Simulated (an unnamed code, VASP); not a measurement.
# Bi: VASP beside the unnamed code, part 2 of 2

Wanted: the spread between two codes on one cell, functional and k mesh. The cell is taken from a series of runs on this material, whose earlier steps may have relaxed, scaled, displaced or heated it; both programs get it as it stands.

VASP 6.6.1 and the unnamed code.

So far: Set-up; the unnamed code: zone-centre phonons, PBE, pair 1; VASP: zone-centre phonons, PBE, pair 1.

## Step 4: Differences

Known differences besides the potentials themselves: fixed occupations in the unnamed code, narrow Gaussian smearing in VASP; the unnamed code cuts the interaction across the vacuum, VASP repeats the sheet without a dipole correction; the cutoff is 420 eV in the unnamed code and 500 eV in VASP. Total energies have different zeros and are not compared.

Compared:

| quantity | unnamed code | VASP | difference |
| --- | --- | --- | --- |
| optical mode 1 (cm⁻¹) | 110.1 | 110.1 | +0.01 % |
| optical mode 2 (cm⁻¹) | 111.1 | 110.9 | +0.20 % |
| optical mode 3 (cm⁻¹) | 138.0 | 138.4 | -0.28 % |

Modes are paired by rising frequency, not by their patterns, so a pair may set unlike modes beside each other; they are those without the splitting of longitudinal modes. Where the cell holds vacuum, a pressure given here is an average over it and none of the material.

## Step 5: VASP: zone-centre phonons, PBE, pair 2

Second derivatives magnify differences that forces hide, and they need a tight electronic threshold.

Contents of INCAR:

```
SYSTEM = Bi
PREC = Accurate
ENCUT = 500
EDIFF = 1E-08
NELM = 120
ISMEAR = 0
SIGMA = 0.01
LREAL = .FALSE.
ALGO = Normal
GGA = PE
NBANDS = 21
LORBIT = 11
LWAVE = .FALSE.
LCHARG = .FALSE.
ISIF = 2
IBRION = 8
LASPH = .TRUE.
GGA_COMPAT = .FALSE.
EFERMI = MIDGAP
NELMDL = -8
KPAR = 2
```

Contents of POSCAR:

```
Bi
1.0
    4.4712918972      0.0000000000      0.0000000000
   -2.2356459486      3.7594683212      0.0000000000
    0.0000000000      0.0000000000     27.2600000000
Bi
2
Direct
    0.3318451744      0.6636903486      0.3980198300
    0.6681548257      0.3363096512      0.3356558853
```

Contents of KPOINTS:

```
Automatic mesh
0
Gamma
9 9 1
0 0 0
```

Potentials, in the order of the species: Bi_d (PBE family, release 64).

Command:

```sh
mpirun -np 2 vasp_std
```

Numbers of over 12 decimals in the logs are rounded to 6 here.

Log:

```text
[... set-up lines as in an earlier step ...]
 entering main loop
       N       E                     dE             d eps       ncg     rms          rms(c)
DAV:   1     0.205335897969E+03    0.20534E+03   -0.13255E+04  1490   0.101E+03
DAV:   2     0.837982052758E+01   -0.19696E+03   -0.19282E+03  1211   0.282E+02
DAV:   3    -0.704869210929E+01   -0.15429E+02   -0.15374E+02  1231   0.971E+01
DAV:   4    -0.757518247315E+01   -0.52649E+00   -0.52624E+00  1378   0.187E+01
[...]
DAV:  24    -0.754076595597E+01   -0.82187E-07    0.28966E-09  1001   0.133E-04    0.175E-05
DAV:  25    -0.754076601361E+01   -0.57647E-07    0.29792E-09   883   0.931E-05    0.352E-06
DAV:  26    -0.754076602271E+01   -0.91022E-08    0.38321E-09   821   0.493E-05
   1 F= -.75407660E+01 E0= -.75407660E+01  d E =0.000000E+00
 Linear response reoptimize wavefunctions to high precision
DAV:   1    -0.754076602532E+01   -0.26016E-08    0.38841E-09   832   0.415E-05
DAV:   2    -0.754076602535E+01   -0.36380E-10    0.39254E-09   815   0.173E-05
[...]
RMM:  14    -0.333630872655E+00   -0.21973E-07   -0.22145E-08  2010   0.289E-05    0.745E-07
RMM:  15    -0.333630885086E+00   -0.12431E-07   -0.55946E-09  1788   0.169E-05    0.426E-07
RMM:  16    -0.333630888793E+00   -0.37077E-08   -0.38735E-09  1684   0.104E-05    0.242E-07
 first order change of Fermi-energy  -0.87981E+00
 force on displaced ion       1 direction 2 :  -0.000  -4.701   0.161
 Linear response progress:
  Degree of freedom:   3/  3
       N       E                     dE             d eps       ncg     rms          rms(c)
RMM:   1    -0.360896038843E+00   -0.36090E+00    0.25463E-01  1400   0.856E+00
RMM:   2    -0.369815532982E+00   -0.89195E-02   -0.23392E-02  1805   0.117E+00    0.548E-02
RMM:   3    -0.369739805592E+00    0.75727E-04   -0.18439E-03  1905   0.342E-01    0.320E-02
RMM:   4    -0.369486481014E+00    0.25332E-03   -0.23784E-04  1921   0.131E-01    0.116E-02
[...]
RMM:  16    -0.369573951395E+00   -0.21864E-06    0.88111E-08  2035   0.107E-04    0.626E-06
RMM:  17    -0.369573966632E+00   -0.15237E-07    0.87114E-08  2043   0.575E-05    0.375E-06
RMM:  18    -0.369573957754E+00    0.88780E-08    0.83862E-08  2064   0.401E-05    0.204E-06
 first order change of Fermi-energy   0.24270E+01
 force on displaced ion       1 direction 3 :  -0.000   0.160  -7.256
 Linear response finished
```

Hardware: 2 MPI ranks of Intel Xeon 6975P-C (Granite Rapids), shared host.

Parts of OUTCAR (step 5):

```text
  Total       -0.7292994     -0.2157872     -0.0040397      0.0000000      0.0016198      0.0000000
  in kB       -2.5499469     -0.7544857     -0.0141247      0.0000000      0.0056635      0.0000000
  external PRESSURE =      -1.1061857 kB  Pullay stress =       0.0000000 kB

 POSITION                                       TOTAL-FORCE (eV/Angst)
 -----------------------------------------------------------------------------------
      0.00000      2.49512     10.85002         0.000000      0.001207      0.013775
      2.23565      1.26435      9.14998         0.000000     -0.001207     -0.013775
 -----------------------------------------------------------------------------------
    total drift:                               -0.000001     -0.000000      0.000199

[... 1 part as in an earlier step ...]

[... 1 further part left out ...]
```

## Step 6: unnamed code: zone-centre phonons, PBE, pair 2

The same cell, functional and mesh now go to the unnamed code, which takes its cutoff from its data sets.

The cell is taken from a series of runs on this material, whose earlier steps may have relaxed, scaled, displaced or heated it; both programs get it as it stands.

Contents of input.yaml:

```yaml
crystal:
  lattice:
    - [4.4712918972, 0.0, 0.0]
    - [-2.2356459486, 3.7594683212, 0.0]
    - [0.0, 0.0, 27.26]
  atoms:
    - { symbol: Bi, position: [0.3318451743, 0.6636903487, 0.39801983] }
    - { symbol: Bi, position: [0.6681548257, 0.3363096513, 0.3356558853] }
  periodic: [true, true, false]
kpoints:
  mp_grid: { grid: [9, 9, 1] }
hamiltonian:
  xc: pbe
  pseudopotentials: { kind: paw, paw: { folder: soft_1 } }
scf:
  occupations: { method: fixed }
output:
  eigenvalues: true
phonons:
  method: dfpt
```

Command:

```sh
dft run input.yaml --threads 4 --pin off --max-ram 16384MiB --backend cpu --events-out ev --progress --plain --runs-dir out
```

Log:

```text
[...]
Crystal: 2 atoms, lattice volume = 458.232 Å³
Basis set: ecut = 420 eV, 9017 PW (Γ), exchange–correlation on 60×60×384 points (8 copies of the dense FFT grid, shifted against one another)
Bands: 19, of which v1, the nominal top of the filled ones, is band 15 counted from 1 (14 counted from 0)
Symmetry: 4 space group operations
[...]
k-point 2: bands = [... 11 lower, -12.8337, -6.3051, -5.1450, -4.8981, -3.2643, -1.5166, -1.2649, 0.0791]
  k-point 24: bands = [... 11 lower, -13.4404, -6.6371, -6.6253, -5.2959, -2.1086, -2.0579, -1.0663, 0.9357]
  ° read free of the cell's end (the report's vacuum.weakly_bound_levels)
[...]
ASR residual: 8.272e-5 → 0.000e0 eV/Å²; symmetrization residual: 1.665e-5 eV/Å²
[...]
ASR residual per site (eV/Å²): 8.23e-5 8.27e-5
  Γ frequencies (cm⁻¹): 0.00 0.00 0.00 109.25 110.66 137.14
[...]
[key lines of the parts left out:]
SCF converged after 9 iterations
Free energy (F): -24798.238346 eV
Fermi energy:    -4.225543 eV
```

Elapsed: 33 s, on 4 threads of Arm Neoverse V2, shared host; peak memory 1.2 GiB.

## Step 7: Comparison

Compared:

| quantity | unnamed code | VASP | difference |
| --- | --- | --- | --- |
| optical mode 1 (cm⁻¹) | 109.2 | 109.3 | -0.01 % |
| optical mode 2 (cm⁻¹) | 110.7 | 110.5 | +0.16 % |
| optical mode 3 (cm⁻¹) | 137.1 | 137.5 | -0.27 % |

Modes are paired by rising frequency, not by their patterns, so a pair may set unlike modes beside each other; they are those without the splitting of longitudinal modes. Where the cell holds vacuum, a pressure given here is an average over it and none of the material.

## Step 8: VASP: zone-centre phonons, PBE, pair 3

Second derivatives magnify differences that forces hide, and they need a tight electronic threshold.

INCAR is that of step 5.

Contents of POSCAR:

```
Bi
1.0
    4.3410600945      0.0000000000      0.0000000000
   -2.1705300472      3.8722523708      0.0000000000
    0.0000000000      0.0000000000     27.2600000000
Bi
2
Direct
    0.3347133459      0.6694266918      0.3980186094
    0.6652866541      0.3305733082      0.3356571059
```

KPOINTS is that of step 5.

Command:

```sh
mpirun -np 2 vasp_std
```

Log:

```text
[... set-up lines as in an earlier step ...]
 entering main loop
       N       E                     dE             d eps       ncg     rms          rms(c)
DAV:   1     0.205051792103E+03    0.20505E+03   -0.13233E+04  1466   0.101E+03
DAV:   2     0.862070606077E+01   -0.19643E+03   -0.19289E+03  1185   0.283E+02
DAV:   3    -0.701331577893E+01   -0.15634E+02   -0.15553E+02  1228   0.969E+01
DAV:   4    -0.757128391784E+01   -0.55797E+00   -0.55741E+00  1363   0.190E+01
[...]
DAV:  24    -0.754056491211E+01   -0.57507E-07    0.22483E-09   996   0.105E-04    0.157E-05
DAV:  25    -0.754056497663E+01   -0.64518E-07    0.17863E-09   903   0.869E-05    0.915E-06
DAV:  26    -0.754056498381E+01   -0.71832E-08    0.27313E-09   827   0.729E-05
   1 F= -.75405650E+01 E0= -.75405650E+01  d E =0.000000E+00
 Linear response reoptimize wavefunctions to high precision
DAV:   1    -0.754056498731E+01   -0.34956E-08    0.28159E-09   834   0.354E-05
DAV:   2    -0.754056498733E+01   -0.25466E-10    0.28502E-09   800   0.192E-05
[...]
RMM:  14    -0.334009167391E+00   -0.25044E-07    0.10072E-08  1992   0.306E-05    0.101E-06
RMM:  15    -0.334009190641E+00   -0.23251E-07   -0.61788E-10  1882   0.181E-05    0.102E-06
RMM:  16    -0.334009184759E+00    0.58826E-08    0.81808E-10  1761   0.102E-05    0.423E-07
 first order change of Fermi-energy   0.96047E+00
 force on displaced ion       1 direction 2 :  -0.000  -4.565  -0.139
 Linear response progress:
  Degree of freedom:   3/  3
       N       E                     dE             d eps       ncg     rms          rms(c)
RMM:   1    -0.360546978655E+00   -0.36055E+00    0.25433E-01  1400   0.855E+00
RMM:   2    -0.369460124173E+00   -0.89131E-02   -0.23398E-02  1798   0.117E+00    0.548E-02
RMM:   3    -0.369387658100E+00    0.72466E-04   -0.18500E-03  1904   0.343E-01    0.320E-02
RMM:   4    -0.369143369642E+00    0.24429E-03   -0.24649E-04  1926   0.132E-01    0.115E-02
[...]
RMM:  15    -0.369232303734E+00   -0.23586E-06   -0.12044E-07  1865   0.134E-04    0.116E-05
RMM:  16    -0.369232492606E+00   -0.18887E-06   -0.95919E-08  2052   0.104E-04    0.614E-06
RMM:  17    -0.369232495115E+00   -0.25087E-08   -0.30332E-10  2057   0.540E-05    0.364E-06
 first order change of Fermi-energy   0.24355E+01
 force on displaced ion       1 direction 3 :  -0.000  -0.141  -7.235
 Linear response finished
```

Hardware: 2 MPI ranks of Intel Xeon 6975P-C (Granite Rapids), shared host.

Parts of OUTCAR (step 8):

```text
  Total       -0.1965154     -0.7460698     -0.0030040     -0.0000000     -0.0002397     -0.0000000
  in kB       -0.6871030     -2.6085833     -0.0105033     -0.0000000     -0.0008380     -0.0000000
  external PRESSURE =      -1.1020632 kB  Pullay stress =       0.0000000 kB

 POSITION                                       TOTAL-FORCE (eV/Angst)
 -----------------------------------------------------------------------------------
      0.00000      2.59219     10.84999        -0.000000     -0.000793      0.014354
      2.17053      1.28006      9.15001         0.000000      0.000793     -0.014354
 -----------------------------------------------------------------------------------
    total drift:                                0.000000     -0.000005      0.000228

[... 1 part as in an earlier step ...]

[... 1 further part left out ...]
```

## Step 9: unnamed code: zone-centre phonons, PBE, pair 3

The same cell, functional and mesh now go to the unnamed code, which takes its cutoff from its data sets.

The cell is taken from a series of runs on this material, whose earlier steps may have relaxed, scaled, displaced or heated it; both programs get it as it stands.

input.yaml, the sections that differ from step 6:

```yaml
crystal:
  lattice:
    - [4.3410600945, 0.0, 0.0]
    - [-2.1705300472, 3.8722523708, 0.0]
    - [0.0, 0.0, 27.26]
  atoms:
    - { symbol: Bi, position: [0.3347133459, 0.6694266918, 0.3980186094] }
    - { symbol: Bi, position: [0.6652866541, 0.3305733082, 0.3356571059] }
  periodic: [true, true, false]
# kpoints, hamiltonian, scf, output, phonons: as in step 6
```

Command:

```sh
dft run input.yaml --threads 4 --pin off --max-ram 16384MiB --backend cpu --events-out ev --progress --plain --runs-dir out
```

Log:

```text
[...]
Crystal: 2 atoms, lattice volume = 458.232 Å³
Basis set: ecut = 420 eV, 9017 PW (Γ), exchange–correlation on 60×60×384 points (8 copies of the dense FFT grid, shifted against one another)
Bands: 19, of which v1, the nominal top of the filled ones, is band 15 counted from 1 (14 counted from 0)
Symmetry: 4 space group operations
[...]
k-point 2: bands = [... 11 lower, -12.8591, -6.4085, -4.9402, -4.8817, -3.0783, -1.6395, -1.1453, 0.0589]
  k-point 24: bands = [... 11 lower, -13.4387, -6.6979, -6.6637, -5.2449, -2.1225, -2.1034, -1.2988, 1.0056]
  ° read free of the cell's end (the report's vacuum.weakly_bound_levels)
[...]
ASR residual: 9.028e-5 → 0.000e0 eV/Å²; symmetrization residual: 2.096e-5 eV/Å²
[...]
ASR residual per site (eV/Å²): 9.03e-5 9.03e-5
  Γ frequencies (cm⁻¹): 0.00 0.00 0.00 109.20 110.73 137.14
[...]
[key lines of the parts left out:]
SCF converged after 9 iterations
Free energy (F): -24798.238182 eV
Fermi energy:    -4.218899 eV
```

It took 32 s on 4 threads of Arm Neoverse V2, shared host; peak memory 1.2 GiB.

## Step 10: Differences

Compared:

| quantity | unnamed code | VASP | difference |
| --- | --- | --- | --- |
| optical mode 1 (cm⁻¹) | 109.2 | 108.9 | +0.27 % |
| optical mode 2 (cm⁻¹) | 110.7 | 110.2 | +0.49 % |
| optical mode 3 (cm⁻¹) | 137.1 | 137.3 | -0.11 % |

Modes are paired by rising frequency, not by their patterns, so a pair may set unlike modes beside each other; they are those without the splitting of longitudinal modes. Where the cell holds vacuum, a pressure given here is an average over it and none of the material.

## Step 11: Outcome

| Property | Result |
| --- | --- |
| r.m.s. difference of the optical zone-centre modes, each program's sorted by frequency (zone-centre phonons, PBE, pair 1) | 0.26 cm⁻¹ |
| r.m.s. difference of the optical zone-centre modes, each program's sorted by frequency (zone-centre phonons, PBE, pair 2) | 0.24 cm⁻¹ |
| r.m.s. difference of the optical zone-centre modes, each program's sorted by frequency (zone-centre phonons, PBE, pair 3) | 0.36 cm⁻¹ |

**Reading.** The r.m.s. difference of the optical zone-centre modes, each program's sorted by frequency is 0.26 cm⁻¹ (zone-centre phonons, PBE, pair 1). 1 further pair of this series is not shown here. Such differences can come from data sets, numerical settings and the points named under the comparisons, not from the functional's error against experiment.

[Lines on the potential files, build, host, timing and source positions are cut from VASP's logs without a mark.]

[Logs are printed without paths, hosts, clocks, repeated set-up lines and the standing remarks that a program may print on its own settings, such as how far it seeks lower states.]

[Hosts, paths, dates, database ids (printed as entryN), source tags and the programs' standing remarks are cut or masked in the printed files.]

[VASP runs that did not converge can be left out without a line of their own.]
